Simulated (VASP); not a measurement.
All values below come from PBEsol GGA, VASP's PBE PAW potentials (set 64) (plane waves; VASP 6.6.1).

The input files of a VASP run:

File KPOINTS:
```
Automatic
0
gamma
  6 6 4
```

**INCAR**
```
LMAXMIX = 4
NBANDS = 129
CSHIFT = 0.1
ENCUT = 520   ! plane-wave cut-off (eV)
ISMEAR = 0   ! Gaussian
LWAVE = F
LASPH = T   ! aspherical one-centre terms
LCHARG = F
EDIFF = 1E-7   ! SCF stop (eV)
GGA = PS
ALGO = Normal   ! blocked Davidson
LREAL = F
NEDOS = 1001
PREC = Accurate
SIGMA = 0.01   ! width (eV)
SYSTEM = TeO2
NELM = 100   ! most electronic steps
LOPTICS = T
```

File POSCAR:
```
TeO2
1
    4.7634124889     0.0000000000     0.0000000000
    0.0000000000     4.8671570654     0.0000000000
    0.0000000000     0.0000000000     7.4579893570
Te O
4 8
Direct
  0.7316907314   0.5180262700   0.3766090782
  0.7683092686   0.4819737300   0.8766090782
  0.2316907314   0.9819737300   0.6233909218
  0.2683092686   0.0180262700   0.1233909218
  0.5121275821   0.1341382064   0.9333986721
  0.9878724179   0.8658617936   0.4333986721
  0.0121275821   0.3658617936   0.0666013279
  0.4878724179   0.6341382064   0.5666013279
  0.3985003144   0.2386173472   0.3199304360
  0.1014996856   0.7613826528   0.8199304360
  0.8985003144   0.2613826528   0.6800695640
  0.6014996856   0.7386173472   0.1800695640
```

POTCAR, in this order: Te O (PBE.64 set). Program: vasp_std.

What VASP printed:

**OSZICAR**
```
       N       E                     dE             d eps       ncg     rms          rms(c)
DAV:   1     0.352759279814E+03    0.35276E+03   -0.29728E+04 12392   0.511E+02
DAV:   2    -0.611867577671E+02   -0.41395E+03   -0.39074E+03 14789   0.154E+02
DAV:   3    -0.817726928002E+02   -0.20586E+02   -0.20253E+02 14792   0.293E+01
DAV:   4    -0.819749161106E+02   -0.20222E+00   -0.20214E+00 14520   0.300E+00
DAV:   5    -0.819782392258E+02   -0.33231E-02   -0.33230E-02 14480   0.369E-01    0.516E+01
DAV:   6    -0.689863872501E+02    0.12992E+02   -0.11726E+01 13399   0.134E+01    0.215E+01
DAV:   7    -0.687624594842E+02    0.22393E+00   -0.29274E+00 14384   0.340E+00    0.251E+01
DAV:   8    -0.687039317996E+02    0.58528E-01   -0.14603E-01 14478   0.845E-01    0.201E+01
DAV:   9    -0.686498372178E+02    0.54095E-01   -0.41336E-02 14224   0.842E-01    0.265E+00
DAV:  10    -0.686413499575E+02    0.84873E-02   -0.15531E-02 13566   0.354E-01    0.306E+00
DAV:  11    -0.686412472892E+02    0.10267E-03   -0.15888E-03 14696   0.963E-02    0.200E+00
DAV:  12    -0.686409051262E+02    0.34216E-03   -0.21319E-04 14646   0.451E-02    0.515E-01
DAV:  13    -0.686407831884E+02    0.12194E-03   -0.10399E-04 14160   0.283E-02    0.123E-01
DAV:  14    -0.686407491212E+02    0.34067E-04   -0.33294E-05 14416   0.170E-02    0.178E-01
DAV:  15    -0.686407464541E+02    0.26671E-05   -0.86223E-06 14032   0.800E-03    0.114E-01
DAV:  16    -0.686407479743E+02   -0.15203E-05   -0.23456E-07 13944   0.123E-03    0.671E-02
DAV:  17    -0.686407485912E+02   -0.61689E-06   -0.90125E-08  8144   0.886E-04    0.360E-02
DAV:  18    -0.686407490709E+02   -0.47965E-06   -0.85953E-08  7728   0.809E-04    0.129E-02
DAV:  19    -0.686407493479E+02   -0.27702E-06   -0.32111E-08  7392   0.517E-04    0.281E-03
DAV:  20    -0.686407494668E+02   -0.11889E-06   -0.10771E-08  7376   0.293E-04    0.601E-04
DAV:  21    -0.686407494668E+02    0.50022E-10   -0.89402E-10  7343   0.654E-05
   1 F= -.68640749E+02 E0= -.68640749E+02  d E =-.730615E-30
 imaginary and real dielectric function
```

**OUTCAR**
```
------------------------ aborting loop because EDIFF is reached ----------------------------------------
  FORCE on cell =-STRESS in cart. coord.  units (eV):
  Direction    XX          YY          ZZ          XY          YZ          ZX
  --------------------------------------------------------------------------------------
  Total        0.0652657      0.0064987     -0.1626171      0.0000000      0.0000000      0.0000000
  in kB        0.6047564      0.0602170     -1.5068208      0.0000000      0.0000000      0.0000000
  external PRESSURE =      -0.2806158 kB  Pullay stress =       0.0000000 kB
  volume of cell :      172.91
      direct lattice vectors                 reciprocal lattice vectors
     4.763412489  0.000000000  0.000000000     0.209933530  0.000000000  0.000000000
     0.000000000  4.867157065  0.000000000     0.000000000  0.205458749  0.000000000
     0.000000000  0.000000000  7.457989357     0.000000000  0.000000000  0.134084396
 POSITION                                       TOTAL-FORCE (eV/Angst)
 -----------------------------------------------------------------------------------
      3.48534      2.52132      2.80875         0.000795     -0.000021     -0.009386
      3.65977      2.34584      6.53774        -0.000795      0.000021     -0.009386
      1.10364      4.77942      4.64924         0.000795      0.000021      0.009386
      1.27807      0.08774      0.92025        -0.000795     -0.000021      0.009386
      2.43947      0.65287      6.96128        -0.016152      0.008053      0.001036
      4.70564      4.21429      3.23228         0.016152     -0.008053      0.001036
      0.05777      1.78071      0.49671        -0.016152     -0.008053     -0.001036
      2.32394      3.08645      4.22571         0.016152      0.008053     -0.001036
      1.89822      1.16139      2.38604        -0.009570      0.003581     -0.013743
      0.48348      3.70577      6.11503         0.009570     -0.003581     -0.013743
      4.27993      1.27219      5.07195        -0.009570     -0.003581      0.013743
      2.86519      3.59497      1.34296         0.009570      0.003581      0.013743
 -----------------------------------------------------------------------------------
    total drift:                               -0.000001      0.000000     -0.000000
  FREE ENERGIE OF THE ION-ELECTRON SYSTEM (eV)
  ---------------------------------------------------
  free  energy   TOTEN  =       -68.6407494668 eV

  energy  without entropy=      -68.6407494668  energy(sigma->0) =      -68.64074947

 plasma frequency squared (from intraband transitions) (eV^2)
  --------------------------------------------------------------------------------------
       0.000       0.000       0.000
       0.000       0.000       0.000
       0.000       0.000       0.000

 plasma frequency squared (from interband transitions, int dw w eps(2)(w)) (eV^2)
  --------------------------------------------------------------------------------------
     391.284       0.000       0.000       0.000       0.000       0.000
       0.000       0.000     391.573       0.000       0.000       0.000
       0.000       0.000       0.000       0.000     404.303       0.000
```
(Selected blocks of OUTCAR.)

The dielectric response may not be converged in the k-mesh; for small gaps it tends to come out too large.

The structure comes from a computed database's TeO2 entry (P2_12_12_1); how it stands against other phases isn't given here. It was relaxed first.
